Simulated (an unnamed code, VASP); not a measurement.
# Cross-check of WS2 between VASP and the unnamed code

One calculation is typed for both programs; each brings its own data sets. How far apart do they land? The cell is taken from a series of runs on this material, whose earlier steps may have relaxed, scaled, displaced or heated it; both programs get it as it stands.

Program: the unnamed code. Level of theory: plane waves, with VASP 6.6.1 beside it; PBEsol. Results are calculated unless marked as measured.

### 1. Starting point

The cell holds 3 atoms: 1 W and 2 S. Cell: a = 3.176 Å, b = 3.176 Å, c = 29.504 Å, α = 90.0°, β = 90.0°, γ = 120.0°. Vacuum lies along c.

Structure file:

```cif
data_structure
_symmetry_space_group_name_H-M 'P 1'
_symmetry_Int_Tables_number 1
_cell_length_a 3.1758
_cell_length_b 3.1758
_cell_length_c 29.5040
_cell_angle_alpha 90.000
_cell_angle_beta 90.000
_cell_angle_gamma 120.000
_cell_volume 257.70
loop_
_atom_site_label
_atom_site_type_symbol
_atom_site_fract_x
_atom_site_fract_y
_atom_site_fract_z
_atom_site_occupancy
W1 W 0.00000 0.00000 0.33894 1
S2 S 0.33333 0.66667 0.39223 1
S3 S 0.66667 0.33333 0.28564 1
```

### 2. VASP: zone-centre phonons, PBEsol, pair 1

Second derivatives magnify differences that forces hide, and they need a tight electronic threshold.

Lines of VASP's logs that name or quote its potential files are left out.

The input, INCAR:

```
SYSTEM = WS2
PREC = Accurate
ENCUT = 600
EDIFF = 1E-08
NELM = 120
ISMEAR = 1
SIGMA = 0.2
LREAL = .FALSE.
ALGO = Normal
GGA = PS
NBANDS = 15
LASPH = .TRUE.
LORBIT = 11
LWAVE = .FALSE.
LCHARG = .FALSE.
ISIF = 2
IBRION = 8
GGA_COMPAT = .FALSE.
NELMDL = -8
KPAR = 2
```

The input, POSCAR:

```
WS2
1.0
    3.1757847322      0.0000000000      0.0000000000
   -1.5878923661      2.7503102551      0.0000000000
    0.0000000000      0.0000000000     29.5040000000
W S
1 2
Direct
    0.0000000000      0.0000000000      0.3389370933
    0.3333333333      0.6666666667      0.3922338853
    0.6666666667      0.3333333333      0.2856403013
```

The input, KPOINTS:

```
Automatic mesh
0
Gamma
15 15 1
0 0 0
```

The projector-augmented-wave data sets are W and S (PBE family, release 64).

On the command line:

```sh
> mpirun -np 2 vasp_std
```

Numbers of over 12 decimals in the logs are rounded to 6 here.

Log:

```text
[banner, memory and clock lines left out]
running    2 mpi-ranks, on    1 nodes
 distrk:  each k-point on    1 cores,    2 groups
 distr:  one band on    1 cores,    1 groups

 POSCAR found type information on POSCAR W S
 POSCAR found :  2 types and       3 ions
|                                                                             |
|               ----> ADVICE to this user running VASP <----                  |
|                                                                             |
|     You enforced a specific xc type in the INCAR file but a different       |
|     [... a line on the potential file left out ...]
|     I HOPE YOU KNOW WHAT YOU ARE DOING!                                     |
|                                                                             |

 LDA part: xc-table for (Slater+PW92), standard interpolation
 POSCAR, INCAR and KPOINTS ok, starting setup
 FFT: planning ... GRIDC
 FFT: planning ... GRID_SOFT
 FFT: planning ... GRID
 WAVECAR not read
 entering main loop
       N       E                     dE             d eps       ncg     rms          rms(c)
DAV:   1     0.143281094562E+03    0.14328E+03   -0.60876E+03   810   0.940E+02
DAV:   2    -0.713618499054E+01   -0.15042E+03   -0.14102E+03  1427   0.168E+02
DAV:   3    -0.254499507300E+02   -0.18314E+02   -0.18154E+02  1146   0.734E+01
DAV:   4    -0.258459645135E+02   -0.39601E+00   -0.39445E+00  1070   0.134E+01
DAV:   5    -0.258558182870E+02   -0.98538E-02   -0.98503E-02  1188   0.202E+00
DAV:   6    -0.258561262241E+02   -0.30794E-03   -0.30792E-03  1093   0.364E-01
DAV:   7    -0.258561394949E+02   -0.13271E-04   -0.13270E-04  1209   0.715E-02
DAV:   8    -0.258561402217E+02   -0.72677E-06   -0.72667E-06  1116   0.160E-02    0.273E+01
DAV:   9    -0.246614988142E+02    0.11946E+01   -0.37179E+00  1250   0.139E+01    0.121E+01
DAV:  10    -0.245597587843E+02    0.10174E+00   -0.18796E+00  1015   0.106E+01    0.652E+00
DAV:  11    -0.243899008835E+02    0.16986E+00   -0.29435E-01  1030   0.474E+00    0.989E-01
DAV:  12    -0.243902799915E+02   -0.37911E-03   -0.52859E-02  1140   0.153E+00    0.422E-01
DAV:  13    -0.243881907741E+02    0.20892E-02   -0.77010E-03  1091   0.668E-01    0.197E-01
DAV:  14    -0.243881204640E+02    0.70310E-04   -0.81510E-04  1076   0.227E-01    0.714E-02
[...]
DAV:  24    -0.243883295668E+02   -0.46875E-05   -0.17716E-07  1016   0.132E-03    0.341E-04
DAV:  25    -0.243883308843E+02   -0.13175E-05   -0.18620E-08   995   0.601E-04    0.175E-04
DAV:  26    -0.243883317429E+02   -0.85859E-06   -0.15138E-08   840   0.437E-04    0.157E-04
DAV:  27    -0.243883319908E+02   -0.24793E-06   -0.25803E-09   897   0.249E-04    0.118E-04
DAV:  28    -0.243883320111E+02   -0.20273E-07    0.58059E-10   888   0.124E-04    0.114E-04
DAV:  29    -0.243883320488E+02   -0.37683E-07    0.62280E-10   727   0.703E-05    0.297E-05
DAV:  30    -0.243883320642E+02   -0.15469E-07    0.72999E-10   741   0.506E-05    0.200E-05
DAV:  31    -0.243883320680E+02   -0.37160E-08    0.81378E-10   671   0.266E-05
   1 F= -.24388332E+02 E0= -.24388193E+02  d E =-.416628E-03
 Linear response reoptimize wavefunctions to high precision
DAV:   1    -0.243883320686E+02   -0.65029E-09    0.82970E-10   804   0.109E-05
DAV:   2    -0.243883320686E+02   -0.36380E-11    0.83419E-10   748   0.516E-06
 Linear response DOF=           4
 Linear response progress:
  Degree of freedom:   1/  4
       N       E                     dE             d eps       ncg     rms          rms(c)
RMM:   1    -0.112443569435E+00   -0.11244E+00   -0.98169E-02  3628   0.181E+00
RMM:   2    -0.109315535360E+00    0.31280E-02   -0.34721E-03  3095   0.380E-01    0.134E-01
RMM:   3    -0.108894418840E+00    0.42112E-03   -0.29436E-04  3114   0.928E-02    0.762E-02
RMM:   4    -0.108797336140E+00    0.97083E-04   -0.27524E-04  3076   0.100E-01    0.109E-02
RMM:   5    -0.108816534374E+00   -0.19198E-04   -0.51055E-06  3391   0.149E-02    0.327E-03
RMM:   6    -0.108824138368E+00   -0.76040E-05   -0.92635E-08  3342   0.318E-03    0.957E-04
RMM:   7    -0.108825036234E+00   -0.89787E-06    0.79212E-08  3461   0.103E-03    0.407E-04
RMM:   8    -0.108824811723E+00    0.22451E-06   -0.86029E-08  3465   0.656E-04    0.100E-04
RMM:   9    -0.108824665898E+00    0.14583E-06   -0.44117E-08  3509   0.206E-04    0.521E-05
RMM:  10    -0.108824506243E+00    0.15966E-06   -0.29673E-09  3464   0.791E-05    0.963E-06
RMM:  11    -0.108824512176E+00   -0.59331E-08    0.77021E-09  3662   0.250E-05    0.329E-06
 first order change of Fermi-energy   0.30007E-03
 force on displaced ion       1 direction 1 :  -9.472   0.000   0.000
 Linear response progress:
  Degree of freedom:   2/  4
       N       E                     dE             d eps       ncg     rms          rms(c)
RMM:   1    -0.167770830913E+00   -0.16777E+00   -0.12333E-01  1774   0.203E+00
RMM:   2    -0.155755130057E+00    0.12016E-01   -0.72542E-03  1284   0.574E-01    0.211E-01
RMM:   3    -0.154973278272E+00    0.78185E-03   -0.63447E-04  1376   0.147E-01    0.122E-01
RMM:   4    -0.154849150700E+00    0.12413E-03   -0.55463E-04  1344   0.129E-01    0.353E-02
RMM:   5    -0.154934218410E+00   -0.85068E-04   -0.22738E-05  1408   0.273E-02    0.175E-02
RMM:   6    -0.154994612989E+00   -0.60395E-04   -0.80681E-06  1379   0.152E-02    0.643E-03
RMM:   7    -0.154976690869E+00    0.17922E-04   -0.43928E-07  1414   0.437E-03    0.226E-03
RMM:   8    -0.154977554571E+00   -0.86370E-06   -0.55974E-08  1459   0.927E-04    0.117E-03
RMM:   9    -0.154977557075E+00   -0.25035E-08    0.24298E-10  1412   0.697E-04    0.199E-04
 first order change of Fermi-energy  -0.32652E-02
 force on displaced ion       1 direction 3 :   0.000   0.000 -26.128
 Linear response progress:
  Degree of freedom:   3/  4
       N       E                     dE             d eps       ncg     rms          rms(c)
RMM:   1    -0.934532317383E-01   -0.93453E-01    0.61852E-03  8115   0.208E+00
RMM:   2    -0.927430662974E-01    0.71017E-03   -0.23794E-03  5565   0.382E-01    0.127E-01
RMM:   3    -0.929966781020E-01   -0.25361E-03   -0.16963E-04  5520   0.750E-02    0.714E-02
RMM:   4    -0.933186652477E-01   -0.32199E-03   -0.96363E-05  5723   0.514E-02    0.134E-02
RMM:   5    -0.932583280092E-01    0.60337E-04   -0.51596E-06  6039   0.128E-02    0.475E-03
RMM:   6    -0.932410317196E-01    0.17296E-04   -0.25342E-07  6141   0.336E-03    0.267E-03
RMM:   7    -0.932506010190E-01   -0.95693E-05    0.15196E-07  6016   0.135E-03    0.667E-04
RMM:   8    -0.932503911447E-01    0.20987E-06    0.13302E-07  6320   0.348E-04    0.258E-04
RMM:   9    -0.932500582068E-01    0.33294E-06   -0.11715E-08  6334   0.879E-05    0.158E-04
RMM:  10    -0.932495356742E-01    0.52253E-06   -0.93070E-10  6081   0.826E-05    0.232E-05
RMM:  11    -0.932496041726E-01   -0.68498E-07   -0.21831E-08  6447   0.315E-05    0.526E-06
RMM:  12    -0.932495978704E-01    0.63022E-08    0.55779E-09  6261   0.212E-05    0.177E-06
 first order change of Fermi-energy   0.18726E-03
 force on displaced ion       2 direction 1 :  -6.852  -0.010  -0.008
 Linear response progress:
  Degree of freedom:   4/  4
       N       E                     dE             d eps       ncg     rms          rms(c)
RMM:   1    -0.160536835522E+00   -0.16054E+00    0.21700E-02  1931   0.217E+00
RMM:   2    -0.157508014026E+00    0.30288E-02   -0.34785E-03  1313   0.440E-01    0.351E-01
RMM:   3    -0.157497597293E+00    0.10417E-04   -0.42450E-04  1376   0.124E-01    0.247E-01
RMM:   4    -0.157765662427E+00   -0.26807E-03   -0.37334E-04  1358   0.917E-02    0.610E-02
RMM:   5    -0.157682908901E+00    0.82754E-04   -0.16219E-04  1348   0.624E-02    0.225E-02
RMM:   6    -0.157661094305E+00    0.21815E-04   -0.58139E-06  1409   0.143E-02    0.545E-03
RMM:   7    -0.157655787695E+00    0.53066E-05   -0.27881E-07  1453   0.304E-03    0.328E-03
RMM:   8    -0.157657811891E+00   -0.20242E-05   -0.35179E-08  1439   0.826E-04    0.182E-03
RMM:   9    -0.157661164651E+00   -0.33528E-05   -0.28861E-08  1425   0.697E-04    0.230E-04
RMM:  10    -0.157660907477E+00    0.25717E-06   -0.43792E-09  1473   0.212E-04    0.171E-04
RMM:  11    -0.157661052330E+00   -0.14485E-06   -0.37888E-09  1475   0.162E-04    0.485E-05
RMM:  12    -0.157661327471E+00   -0.27514E-06   -0.90828E-08  1479   0.633E-05    0.236E-05
RMM:  13    -0.157662011098E+00   -0.68363E-06   -0.26885E-08  1541   0.140E-04    0.199E-05
RMM:  14    -0.157662164079E+00   -0.15298E-06   -0.29669E-08  1574   0.556E-05    0.117E-05
RMM:  15    -0.157662333816E+00   -0.16974E-06    0.87233E-09  1570   0.562E-05    0.901E-06
RMM:  16    -0.157662317939E+00    0.15877E-07    0.58431E-08  1593   0.376E-05    0.309E-06
RMM:  17    -0.157662300060E+00    0.17879E-07   -0.72243E-09  1545   0.259E-05    0.146E-06
RMM:  18    -0.157662296044E+00    0.40161E-08   -0.19979E-08  1455   0.229E-05    0.109E-06
 first order change of Fermi-energy  -0.48437E+00
 force on displaced ion       2 direction 3 :   0.000  -0.000 -14.739
 Linear response finished
```

From OUTCAR (step 2):

```text
ion  position               nearest neighbor table
   1  0.000  0.000  0.339-   3 2.42   2 2.42   3 2.42   2 2.42   3 2.42   2 2.42
   2  0.333  0.667  0.392-   1 2.42   1 2.42   1 2.42
   3  0.667  0.333  0.286-   1 2.42   1 2.42   1 2.42

  LATTYP: Found a hexagonal cell.
 ALAT       =     3.1757847322
 C/A-ratio  =     9.2903022364

 Subroutine GETGRP returns: Found 12 space group operations
 (whereof  6 operations were pure point group operations)

The static configuration has the point symmetry C_3v.
 The point group associated with its full space group is D_3d.

 Found     27 irreducible k-points:

   k-points           NKPTS =     27   k-points in BZ     NKDIM =     27   number of bands    NBANDS=     15

   dimension x,y,z NGX =    28 NGY =   28 NGZ =  240
   dimension x,y,z NGXF=    56 NGYF=   56 NGZF=  480

   ENCUT  =  600.0 eV  44.10 Ry    6.64 a.u.   6.34  6.34 58.93*2*pi/ulx,y,z

   NELECT =      18.0000    total number of electrons

 k-points in reciprocal lattice and weights: Automatic mesh
   0.00000000  0.00000000  0.00000000       0.004
   0.06666667  0.00000000  0.00000000       0.027
   0.13333333 -0.00000000  0.00000000       0.027
   0.20000000 -0.00000000  0.00000000       0.027
   0.26666667 -0.00000000  0.00000000       0.027
   0.33333333 -0.00000000  0.00000000       0.027
   0.40000000 -0.00000000  0.00000000       0.027
   0.46666667  0.00000000  0.00000000       0.027
   0.06666667  0.06666667  0.00000000       0.027
[...]
0.33333333  0.26666667  0.00000000       0.053
   0.33333333  0.33333333  0.00000000       0.009

 average (electrostatic) potential at core
       1 -48.8177       2 -94.8055       3 -94.8055

  Total       -0.6444410     -0.6444410     -0.0689088     -0.0000000     -0.0000000      0.0000000
  in kB       -4.0066377     -4.0066377     -0.4284218     -0.0000000     -0.0000000      0.0000000
  external PRESSURE =      -2.8138991 kB  Pullay stress =       0.0000000 kB

  energy-cutoff  :      600.00
  volume of cell :      257.70
      direct lattice vectors                 reciprocal lattice vectors
     3.175784732  0.000000000  0.000000000     0.314882804  0.181797671  0.000000000
    -1.587892366  2.750310255  0.000000000     0.000000000  0.363595343  0.000000000
     0.000000000  0.000000000 29.504000000     0.000000000  0.000000000  0.033893709

 POSITION                                       TOTAL-FORCE (eV/Angst)
 -----------------------------------------------------------------------------------
      0.00000      0.00000     10.00000        -0.000000     -0.000000     -0.000000
     -0.00000      1.83354     11.57247        -0.000000      0.000000     -0.019409
      1.58789      0.91677      8.42753         0.000000     -0.000000      0.019409
 -----------------------------------------------------------------------------------
    total drift:                               -0.000000      0.000000     -0.000006

 Eigenvectors and eigenvalues of the dynamical matrix
 ----------------------------------------------------

   1 f  =   11.584077 THz    72.784905 2PiTHz  386.403228 cm-1    47.907873 meV
             X         Y         Z           dx          dy          dz
      0.000000  0.000000 10.000000    -0.000000    0.000000   -0.508752
     -0.000000  1.833540 11.572469    -0.000000    0.000000    0.608757
      1.587892  0.916770  8.427531     0.000000   -0.000000    0.608757

   2 f  =   11.190261 THz    70.310481 2PiTHz  373.266916 cm-1    46.279179 meV
             X         Y         Z           dx          dy          dz
      0.000000  0.000000 10.000000    -0.000000    0.000000   -0.000000
     -0.000000  1.833540 11.572469    -0.000000    0.000000    0.707107
      1.587892  0.916770  8.427531     0.000000   -0.000000   -0.707107

   3 f  =    8.280145 THz    52.025688 2PiTHz  276.195920 cm-1    34.243914 meV
             X         Y         Z           dx          dy          dz
      0.000000  0.000000 10.000000     0.000000   -0.000000   -0.000000
     -0.000000  1.833540 11.572469     0.000007    0.707107   -0.000000
      1.587892  0.916770  8.427531    -0.000007   -0.707107   -0.000000

   4 f  =    8.280145 THz    52.025688 2PiTHz  276.195920 cm-1    34.243914 meV
             X         Y         Z           dx          dy          dz
      0.000000  0.000000 10.000000    -0.000000    0.000000    0.000000
     -0.000000  1.833540 11.572469    -0.707107    0.000007   -0.000000
      1.587892  0.916770  8.427531     0.707107   -0.000007    0.000000

   5 f  =    6.963135 THz    43.750668 2PiTHz  232.265184 cm-1    28.797200 meV
             X         Y         Z           dx          dy          dz
      0.000000  0.000000 10.000000    -0.000002    0.509616   -0.000000
     -0.000000  1.833540 11.572469     0.000002   -0.608396   -0.000000
      1.587892  0.916770  8.427531     0.000002   -0.608396   -0.000000

   6 f  =    6.963135 THz    43.750668 2PiTHz  232.265184 cm-1    28.797200 meV
             X         Y         Z           dx          dy          dz
      0.000000  0.000000 10.000000     0.509616    0.000002   -0.000000
     -0.000000  1.833540 11.572469    -0.608396   -0.000002    0.000000
      1.587892  0.916770  8.427531    -0.608396   -0.000002   -0.000000

   7 f/i=    0.002824 THz     0.017743 2PiTHz    0.094193 cm-1     0.011678 meV
             X         Y         Z           dx          dy          dz
      0.000000  0.000000 10.000000     0.000000    0.000000    0.860913
     -0.000000  1.833540 11.572469     0.000000    0.000000    0.359742
      1.587892  0.916770  8.427531     0.000000    0.000000    0.359742

   8 f/i=    0.008681 THz     0.054546 2PiTHz    0.289575 cm-1     0.035903 meV
             X         Y         Z           dx          dy          dz
      0.000000  0.000000 10.000000     0.265480    0.818421   -0.000000
     -0.000000  1.833540 11.572469     0.111188    0.342770   -0.000000
      1.587892  0.916770  8.427531     0.111188    0.342770   -0.000000

   9 f/i=    0.008681 THz     0.054546 2PiTHz    0.289575 cm-1     0.035903 meV
             X         Y         Z           dx          dy          dz
      0.000000  0.000000 10.000000    -0.818421    0.265480   -0.000000
     -0.000000  1.833540 11.572469    -0.342770    0.111188   -0.000000
      1.587892  0.916770  8.427531    -0.342770    0.111188   -0.000000

 ELASTIC MODULI CONTR FROM IONIC RELAXATION (kBar)
 Direction    XX          YY          ZZ          XY          YZ          ZX
 --------------------------------------------------------------------------------
 XX        -226.9872   -122.4334   -297.3592     -0.0000    122.0621      0.0000
 YY        -122.4334   -226.9872   -297.3592      0.0000   -122.0621     -0.0000
 ZZ        -297.3592   -297.3592   -506.1090      0.0000      0.0000     -0.0000
 XY          -0.0000      0.0000      0.0000    -52.2769      0.0000    112.7109
 YZ         122.0621   -122.0621      0.0000      0.0000   -285.0044     -0.0000
 ZX           0.0000     -0.0000     -0.0000    112.7109     -0.0000   -243.0087
 --------------------------------------------------------------------------------
```

This run has no spin polarisation, so a moment on W, if there is one, isn't seen. The data set W keeps the semicore shell frozen, which is cheaper and a little less accurate.

(Part 1 of 2 ends here.)

[Lines on the potential files, build, host, timing and source positions are cut from VASP's logs without a mark.]

[Logs are printed without paths, hosts, clocks, repeated set-up lines and the standing remarks that a program may print on its own settings, such as how far it seeks lower states.]

[Hosts, paths, dates, database ids (printed as entryN), source tags and the programs' standing remarks are cut or masked in the printed files.]

[VASP runs that did not converge can be left out without a line of their own.]
